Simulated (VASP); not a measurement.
From VASP inputs to the unnamed code: In2AsN (ordered alloy on wurtzite lattice)

INCAR

```
LCHARG = .FALSE.
IBRION = -1
SIGMA = 0.02
GGA = CA
LREAL = .FALSE.
ISIF = 2
LASPH = .TRUE.
NELM = 120
EDIFF = 1E-7
PREC = Accurate
LWAVE = .FALSE.
NBANDS = 26
ISMEAR = -1
ENCUT = 520
NSW = 0
```

KPOINTS

```
KPOINTS created by Atomic Simulation Environment
0
Gamma
12 12 4
0 0 0
```

KPOINTS_OPT

```
special points
7
Reciprocal
0.0000000000 0.0000000000 0.0000000000 1
0.5000000000 0.0000000000 0.0000000000 1
0.3333333333 0.3333333333 0.0000000000 1
0.0000000000 0.0000000000 0.5000000000 1
0.5000000000 0.0000000000 0.5000000000 1
0.3333333333 0.3333333333 0.5000000000 1
0.1000000000 0.1000000000 0.0000000000 1
```

POSCAR

```
N  As In
 1.0000000000000000
     3.8857293493771543   -0.0000000000285401   -0.0000000000000000
    -1.9428646746638607    3.3651403288056647    0.0000000000000000
    -0.0000000000000000    0.0000000000000000    6.5723245705124862
 N   As  In
   1   1   2
Cartesian
  1.9428646746968166  1.1217134429161946  0.0125932239359037
  0.0000000000164777  2.2434268858609294  3.2195882793001593
  1.9428646746968166  1.1217134429161946  4.4186322507149374
  0.0000000000164777  2.2434268858609294  0.5645919591896078
```

VASP ran with the recommended LDA PAW datasets (36 valence electrons in the cell).

Question: Translate these files to an unnamed-code input.

Answer: 

```yaml
crystal:
  lattice:
    - [3.8857293494, 0.0, 0.0]
    - [-1.9428646747, 3.3651403288, 0.0]
    - [0.0, 0.0, 6.5723245705]
  atoms:
    - { symbol: "N", position: [0.6666666667, 0.3333333333, 0.0019160989] }
    - { symbol: As, position: [0.3333333333, 0.6666666667, 0.4898705541] }
    - { symbol: In, position: [0.6666666667, 0.3333333333, 0.6723088921] }
    - { symbol: In, position: [0.3333333333, 0.6666666667, 0.0859044548] }
kpoints:
  mp_grid: { grid: [12, 12, 4] }
  band_path:
    path:
      - [0.0, 0.0, 0.0]
      - [0.5, 0.0, 0.0]
      - [0.3333333333, 0.3333333333, 0.0]
      - [0.0, 0.0, 0.5]
      - [0.5, 0.0, 0.5]
      - [0.3333333333, 0.3333333333, 0.5]
      - [0.1, 0.1, 0.0]
    npoints: 1
hamiltonian:
  xc: lda
scf:
  occupations: { method: fermi_dirac, width: 0.02 }
  n_extra_bands: 5
output:
  forces: true
  stress: true
  eigenvalues: true
```

Other inputs would serve too.

```csv
,VASP,unnamed code
gap between bands v and c,-0.49 eV (bands overlap: a metal),-0.49 eV (bands overlap: a metal)
least direct gap,0.00 eV,0.00 eV
pressure,-3.0 GPa,-3.2 GPa
largest force,0.06 eV/Å,0.08 eV/Å
```

Datasets and cutoffs are each program's own. VASP's cell holds 36 valence electrons and the unnamed code's 46. LDA means the Perdew–Zunger form with relativistic exchange in VASP and the Perdew–Wang form in the unnamed code. The unnamed code's stress includes a Pulay correction; VASP's doesn't.

The LDA single point behind this (4 atoms in its input) took 2.3 min of wall time on one MPI rank of Intel Xeon Platinum 8488C. Command: `mpirun -np 1 vasp_std`. The host was shared, so the time is rough.
